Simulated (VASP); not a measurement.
Calculation: PBE GGA + U (Dudarev), VASP's PBE PAW potentials (set 64) (plane waves; VASP).

The input files of a VASP run:

INCAR:
```
SYSTEM = ZrCu
PREC = Accurate
ENCUT = 400
EDIFF = 1E-6
NELM = 100
ALGO = Normal
LREAL = .FALSE.
LASPH = .TRUE.
ISMEAR = 1
SIGMA = 0.1
GGA = PE
LMAXMIX = 4
LWAVE = .FALSE.
LCHARG = .FALSE.
ISIF = 2
LDAU = .TRUE.
LDAUTYPE = 2
LDAUL = -1 2
LDAUU = 0 2.0
LDAUJ = 0 0
LDAUPRINT = 1
LORBIT = 10
```

File POSCAR:
```
ZrCu
1
    3.2526600000     0.0000000000     0.0000000000
    0.0000000000     3.2526600000     0.0000000000
    0.0000000000     0.0000000000     3.2526600000
Zr Cu
1 1
Direct
  0.5000000000   0.5000000000   0.5000000000
  0.0000000000   0.0000000000   0.0000000000
```

**KPOINTS**
```
Automatic mesh
0
Gamma
10 10 10
0 0 0
```

POTCAR, in this order: Zr_sv Cu (PBE.64 set). Program: vasp_std.

What VASP printed:

**OSZICAR**
```
       N       E                     dE             d eps       ncg     rms          rms(c)
DAV:   1     0.164277692825E+03    0.16428E+03   -0.10422E+04  1735   0.165E+03
DAV:   2    -0.224202420650E+01   -0.16652E+03   -0.16345E+03  1878   0.372E+02
DAV:   3    -0.126763555712E+02   -0.10434E+02   -0.10256E+02  2976   0.898E+01
DAV:   4    -0.130022939515E+02   -0.32594E+00   -0.32505E+00  2026   0.126E+01
DAV:   5    -0.130215078668E+02   -0.19214E-01   -0.19212E-01  2740   0.289E+00    0.145E+01
DAV:   6    -0.129019138122E+02    0.11959E+00   -0.20105E+01  1688   0.111E+02    0.719E+00
DAV:   7    -0.117347292633E+02    0.11672E+01   -0.54407E+00  2030   0.529E+01    0.305E+00
DAV:   8    -0.117307785143E+02    0.39507E-02   -0.43099E-01  2333   0.514E+00    0.124E+00
DAV:   9    -0.117346950656E+02   -0.39166E-02   -0.35408E-01  2194   0.146E+01    0.101E+00
DAV:  10    -0.117156809399E+02    0.19014E-01   -0.67722E-02  2177   0.654E+00    0.239E-01
DAV:  11    -0.117150889858E+02    0.59195E-03   -0.44091E-03  2887   0.789E-01    0.855E-02
DAV:  12    -0.117151083270E+02   -0.19341E-04   -0.10777E-04  1821   0.940E-02    0.921E-02
DAV:  13    -0.117150159330E+02    0.92394E-04   -0.50979E-04  2347   0.547E-01    0.383E-02
DAV:  14    -0.117150078054E+02    0.81276E-05   -0.29240E-05  2125   0.553E-02    0.245E-02
DAV:  15    -0.117150071931E+02    0.61237E-06   -0.13400E-06  1125   0.183E-02
   1 F= -.11715007E+02 E0= -.11715425E+02  d E =0.125356E-02
```

OUTCAR:
```
------------------------ aborting loop because EDIFF is reached ----------------------------------------
  FORCE on cell =-STRESS in cart. coord.  units (eV):
  Direction    XX          YY          ZZ          XY          YZ          ZX
  --------------------------------------------------------------------------------------
  Total        0.3113364      0.3113364      0.3113364     -0.0000000     -0.0000000      0.0000000
  in kB       14.4952087     14.4952087     14.4952087     -0.0000000     -0.0000000      0.0000000
  external PRESSURE =      14.4952087 kB  Pullay stress =       0.0000000 kB
  volume of cell :       34.41
      direct lattice vectors                 reciprocal lattice vectors
     3.252660000  0.000000000  0.000000000     0.307440679  0.000000000  0.000000000
     0.000000000  3.252660000  0.000000000     0.000000000  0.307440679  0.000000000
     0.000000000  0.000000000  3.252660000     0.000000000  0.000000000  0.307440679
 POSITION                                       TOTAL-FORCE (eV/Angst)
 -----------------------------------------------------------------------------------
      1.62633      1.62633      1.62633         0.000000      0.000000      0.000000
      0.00000      0.00000      0.00000         0.000000      0.000000      0.000000
 -----------------------------------------------------------------------------------
    total drift:                                0.000000      0.000000     -0.000000
  FREE ENERGIE OF THE ION-ELECTRON SYSTEM (eV)
  ---------------------------------------------------
  free  energy   TOTEN  =       -11.7150071931 eV

  energy  without entropy=      -11.7162607500  energy(sigma->0) =      -11.71542505

 total charge

# of ion       s       p       d       tot
------------------------------------------
    1        2.211   5.968   1.610   9.789
    2        0.540   0.362   9.182  10.084
--------------------------------------------------
tot          2.751   6.330  10.791  19.873
```
(Selected blocks of OUTCAR.)

The structure comes from a computed database's ZrCu entry (Pm-3m); how it stands against other phases isn't given here. The cell was not relaxed at this level. The run is one of a series of settings (LDAU = .TRUE., LDAUJ = 0 0, LDAUL = -1 2, LDAUTYPE = 2, LDAUU = 0 2.0 against the base run), some of them coarse on purpose. The electron count is odd and the run is not spin-polarised, which forces a metal.
